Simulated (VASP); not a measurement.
All values below come from PBEsol GGA, VASP's PBE PAW potentials (set 64) (plane waves; VASP).

Input for VASP

**INCAR**
```
# general
SYSTEM             =HgTe
PREC               =Accurate
ENCUT              =500
LREAL              =F
LASPH              =T

# electronic loop
EDIFF              =1E-6
NELM               =100
ALGO               =Normal
LMAXMIX            =6

# smearing
ISMEAR             =1
SIGMA              =0.1

# functional
GGA                =PS

# ions
IBRION             =2
NSW                =30
ISIF               =3
EDIFFG             =-0.01

# output
LWAVE              =F
LCHARG             =F

# other
LATTICE_CONSTRAINTS=.FALSE. .FALSE. .TRUE.
```

POSCAR:
```
HgTe
1
    4.4719763453     0.0000000000     0.0000000000
    0.0000000000     4.4719763453     0.0000000000
    0.0000000000     0.0000000000     6.7773388579
Hg Te
2 2
Direct
  0.0000000000   0.0000000000   0.0000000000
  0.5000000000   0.5000000000   0.5000000000
  0.5000000000   0.0000000000   0.2500000000
  0.0000000000   0.5000000000   0.7500000000
```

### KPOINTS
```
Automatic mesh
0
Gamma
7 7 5
0 0 0
```

POTCAR, in this order: Hg Te (PBE.64 set). Program: vasp_std.

The run wrote:

File OSZICAR:
```
       N       E                     dE             d eps       ncg     rms          rms(c)
DAV:   1     0.232317460189E+03    0.23232E+03   -0.15711E+04  1320   0.138E+03
DAV:   2     0.296594542030E+01   -0.22935E+03   -0.22376E+03  1482   0.312E+02
DAV:   3    -0.903557317879E+01   -0.12002E+02   -0.11906E+02  1548   0.713E+01
DAV:   4    -0.919155915601E+01   -0.15599E+00   -0.15594E+00  1666   0.766E+00
DAV:   5    -0.919324496865E+01   -0.16858E-02   -0.16858E-02  1616   0.793E-01    0.111E+01
DAV:   6    -0.873791855566E+01    0.45533E+00   -0.12671E+00  1404   0.132E+01    0.854E+00
DAV:   7    -0.872634681467E+01    0.11572E-01   -0.41942E-01  1398   0.391E+00    0.288E+00
DAV:   8    -0.871943780723E+01    0.69090E-02   -0.53793E-02  1368   0.249E+00    0.952E-01
DAV:   9    -0.871941752704E+01    0.20280E-04   -0.45874E-03  1518   0.709E-01    0.302E-01
DAV:  10    -0.871930219433E+01    0.11533E-03   -0.60796E-04  1472   0.243E-01    0.503E-02
DAV:  11    -0.871931315272E+01   -0.10958E-04   -0.23002E-04  1396   0.130E-01    0.538E-02
DAV:  12    -0.871930841559E+01    0.47371E-05   -0.19109E-05  1494   0.434E-02    0.376E-02
DAV:  13    -0.871930685731E+01    0.15583E-05   -0.13372E-05  1434   0.237E-02    0.211E-02
DAV:  14    -0.871930722867E+01   -0.37136E-06   -0.13972E-06   908   0.808E-03
   1 F= -.87193072E+01 E0= -.87192365E+01  d E =-.871931E+01
```

File OUTCAR:
```
------------------------ aborting loop because EDIFF is reached ----------------------------------------
  FORCE on cell =-STRESS in cart. coord.  units (eV):
  Direction    XX          YY          ZZ          XY          YZ          ZX
  --------------------------------------------------------------------------------------
  Total        1.0490835      1.0490835     -0.0176196      0.0000000      0.0000000      0.0000000
  in kB       12.4011642     12.4011642     -0.2082808      0.0000000      0.0000000      0.0000000
  external PRESSURE =       8.1980159 kB  Pullay stress =       0.0000000 kB
  volume of cell :      135.54
      direct lattice vectors                 reciprocal lattice vectors
     4.471976345  0.000000000  0.000000000     0.223614779  0.000000000  0.000000000
     0.000000000  4.471976345  0.000000000     0.000000000  0.223614779  0.000000000
     0.000000000  0.000000000  6.777338858     0.000000000  0.000000000  0.147550539
 POSITION                                       TOTAL-FORCE (eV/Angst)
 -----------------------------------------------------------------------------------
      0.00000      0.00000      0.00000         0.000000     -0.000000      0.000000
      2.23599      2.23599      3.38867        -0.000000      0.000000     -0.000000
      2.23599      0.00000      1.69433         0.000000      0.000000      0.000000
      0.00000      2.23599      5.08300         0.000000      0.000000      0.000000
 -----------------------------------------------------------------------------------
    total drift:                                0.000000      0.000000      0.000000
  FREE ENERGIE OF THE ION-ELECTRON SYSTEM (eV)
  ---------------------------------------------------
  free  energy   TOTEN  =        -8.7193072287 eV

  energy  without entropy=       -8.7190951379  energy(sigma->0) =       -8.71923653

 reached required accuracy - stopping structural energy minimisation
```
(Selected blocks of OUTCAR.)

OUTCAR:
```
 val. band max:        2.9908426952   @ k =   0.0000   0.0000   0.0000

 cond. band min:       3.5587581687   @ k =   0.4286   0.0000   0.4000


 Fermi energy:         2.9986173320

 k-point     1 :       0.0000    0.0000    0.0000
  band No.  band energies     occupation
      1      -9.0751      2.00000
      2      -8.3260      2.00000
      3      -4.4146      2.00000
      4      -4.3951      2.00000
      5      -4.3951      2.00000
      6      -4.2187      2.00000
      7      -4.0643      2.00000
      8      -4.0643      2.00000
      9      -3.9022      2.00000
     10      -3.8521      2.00000
     11      -3.8066      2.00000
     12      -3.5176      2.00000
     13      -2.7482      2.00000
     14       0.8343      2.00000
     15       0.8343      2.00000
     16       2.0772      2.00000
     17       2.7138      2.00043
     18       2.9908      1.13115
     19       2.9908      1.13115
     20       5.0849      0.00000
     21       5.5132      0.00000
     22       7.1323      0.00000

 k-point     2 :       0.1429    0.0000    0.0000
  band No.  band energies     occupation
      1      -9.0051      2.00000
      2      -8.3242      2.00000
      3      -4.4002      2.00000
      4      -4.3789      2.00000
      5      -4.3677      2.00000
      6      -4.2149      2.00000
      7      -4.0819      2.00000
      8      -4.0359      2.00000
      9      -3.8954      2.00000
     10      -3.8607      2.00000
     11      -3.8215      2.00000
     12      -3.4477      2.00000
     13      -2.7502      2.00000
     14       0.4119      2.00000
     15       0.9666      2.00000
     16       1.1682      2.00000
     17       2.3995      2.00000
     18       2.9266      1.93375
     19       3.6016     -0.00000
     20       5.2668      0.00000
     21       6.1597      0.00000
     22       6.7466      0.00000

 k-point     3 :       0.2857    0.0000    0.0000
  band No.  band energies     occupation
      1      -8.8219      2.00000
...
```

Unless said otherwise, spin-orbit coupling is left out, though it shifts the bands of the heavy elements here.

The compound is HgTe in the zinc blende structure. This cell is a bulk model of a film (no vacuum) held at an in-plane strain of -3 % and -3 %, with only its height free to relax. It has no gap at this level: bands 18 and 19 meet at Γ and are both partly filled, so the lines "val. band max" and "cond. band min" don't bound a band gap. The cell holds two primitive cells, so its bands are folded and its k-points aren't those of the primitive zone.
